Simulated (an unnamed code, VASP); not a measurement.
## RbPd: VASP beside the unnamed code

File INCAR:

```
PREC = Accurate
ENCUT = 600
EDIFF = 1E-6
ISMEAR = 0
SIGMA = 0.1
LREAL = F
LASPH = T
NELM = 80
ALGO = Normal
ISIF = 3
LWAVE = F
LCHARG = F
GGA = PE
IBRION = 2
NSW = 90
EDIFFG = -0.04
```

The input KPOINTS:

```
regular mesh
0
Gamma
  6 6 6
```

Contents of POSCAR:

```
RbPd
1.0
    0.0000000000      3.1148990200      3.1148990200
    3.1148990200      0.0000000000      3.1148990200
    3.1148990200      3.1148990200      0.0000000000
Rb Pd
1 1
Direct
    0.5000000000      0.5000000000      0.5000000000
    0.0000000000      0.0000000000      0.0000000000
```

Input for the unnamed code:

```yaml
crystal:
  lattice:
    - [0.0, 3.11489902, 3.11489902]
    - [3.11489902, 0.0, 3.11489902]
    - [3.11489902, 3.11489902, 0.0]
  atoms:
    - { symbol: Rb, position: [0.5, 0.5, 0.5] }
    - { symbol: Pd, position: [0.0, 0.0, 0.0] }
basis:
  ecutwfc: 420
kpoints:
  mp_grid: { grid: [6, 6, 6] }
hamiltonian:
  xc: pbe
scf:
  occupations: { method: gaussian, width: 0.1 }
  lower_state_search: "off"
output:
  forces: true
  stress: true
  eigenvalues: true
relax:
  adjacent_minimum: "off"
  f_tol: 0.04
  max_steps: 70
  cell: { stress_tol: 0.4 }
```

Alike in both runs: task relaxation of cell and atoms; functional PBE; k mesh 6 × 6 × 6; occupations gaussian, width 0.1 eV; no spin polarisation.

|  | VASP | unnamed code |
| --- | --- | --- |
| version | VASP 6.6.1 | unnamed code |
| potentials or method | VASP PAW PBE potentials, release 64 (Rb_sv, Pd) | scalar-relativistic, plane waves, PAW |
| plane-wave cutoff (eV) | 600 | 420 |
| valence electrons in the cell | 19 | 27 |

The unnamed code gave:

| Item | Value |
| --- | --- |
| gap on the k mesh at the Fermi level, each at its own relaxed structure (eV) | none |
| relaxed volume (Å³/atom) | 36.46 |
| relaxed cell length with the largest relative difference (Å) | 4.689 |
| energy change over the relaxation (meV/atom) | -65 |

What did VASP give for the same quantities?

gap on the k mesh at the Fermi level, each at its own relaxed structure (eV): none; relaxed volume (Å³/atom): 37.67; relaxed cell length with the largest relative difference (Å): 4.741; energy change over the relaxation (meV/atom): -69.

A gap of «none» marks a metal or a gap that the smearing closes. The two sets of potentials don't hold the same shells in valence.

Caveats: the volume moved by over 15 %.

Cost of the runs:

|  | VASP | unnamed code |
| --- | --- | --- |
| wall time | not given | 6.1 s |
| run on | 1 core | 1 thread |
| processor | AMD EPYC 7R13 (Zen 3) | Intel Xeon Platinum 8259CL (Skylake/Cascade Lake) |
| launch command | `mpirun -np 1 vasp_std > vasp.out` | `dft run input.yaml --threads 1 --pin off --max-ram 2048MiB --backend cpu --events-out ev --progress --plain --runs-dir out` |

Each time is that of a single run on a shared host, so it is rough. The unnamed code's time covers its whole relaxation, of 4 steps. The unnamed code was a development build. These times show the scale of the cost.
